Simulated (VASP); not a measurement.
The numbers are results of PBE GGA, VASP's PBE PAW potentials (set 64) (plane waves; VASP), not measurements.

VASP ran on this input.

### INCAR
```
# general
SYSTEM  = Ti3Al
PREC    = Accurate
ENCUT   = 300
LREAL   = .False.
LASPH   = .True.   # aspherical one-centre terms

# electronic loop
EDIFF   = 1E-6
NELM    = 100
ALGO    = Normal   # blocked Davidson
LMAXMIX = 4   # l cut-off of mixed one-centre charges

# smearing
ISMEAR  = -1   # Fermi-Dirac
SIGMA   = 0.1   # width (eV)

# functional
GGA     = PE   # PBE

# ions
ISIF    = 2   # forces and stress, cell fixed

# output
LWAVE   = .False.
LCHARG  = .False.
```

### KPOINTS
```
Automatic
0
Gamma
3 3 4
0.5 0.5 0.5
```

### POSCAR
```
Ti3Al
1
    5.7477000000     0.0000000000     0.0000000000
   -2.8738500000     4.9776540000     0.0000000000
    0.0000000000     0.0000000000     4.6305500000
Ti Al
6 2
Direct
  0.8393130000   0.6661410000   0.2499050000
  0.1855240000   0.3394130000   0.7530580000
  0.1588690000   0.8302700000   0.7201260000
  0.8165640000   0.1708160000   0.2727020000
  0.3613580000   0.1755590000   0.2311060000
  0.6607490000   0.8279450000   0.7467970000
  0.3095990000   0.6489400000   0.2719120000
  0.6680230000   0.3409150000   0.7543950000
```

POTCAR, in this order: Ti_sv Al (PBE.64 set). Program: vasp_std.

At this cut-off the stress carries a Pulay error, which pulls relaxed volumes low.

Task: Estimate the energy per atom (σ→0), pressure, largest force.

Result: 
```
Quantity                       Result
---------------------  --------------
energy per atom (σ→0)  -7.025 eV/atom
pressure                    19.1 kbar
largest force              1.406 eV/Å
```

OSZICAR:
```
...
DAV:  13    -0.563170033565E+02   -0.69069E-03   -0.93443E-03  6512   0.951E-01    0.125E-01
DAV:  14    -0.563169108461E+02    0.92510E-04   -0.18125E-03  6704   0.480E-01    0.676E-02
DAV:  15    -0.563169083925E+02    0.24537E-05   -0.28090E-04  6632   0.162E-01    0.282E-02
DAV:  16    -0.563169125986E+02   -0.42061E-05   -0.98041E-05  7928   0.101E-01    0.244E-02
DAV:  17    -0.563169071601E+02    0.54385E-05   -0.47399E-05  6504   0.746E-02    0.892E-03
DAV:  18    -0.563169083007E+02   -0.11406E-05   -0.45412E-06  5040   0.177E-02    0.341E-03
DAV:  19    -0.563169087712E+02   -0.47051E-06   -0.73935E-07  3456   0.793E-03
   1 F= -.56316909E+02 E0= -.56197794E+02  d E =-.238229E+00
```

The structure comes from a computed database's Ti3Al entry; how it stands against other phases isn't given here. The cell was not relaxed at this level, atoms are displaced from their ideal sites. The k-mesh is coarse (spacing up to 0.42 per Å, 2π included), so the numbers may not be converged in it.
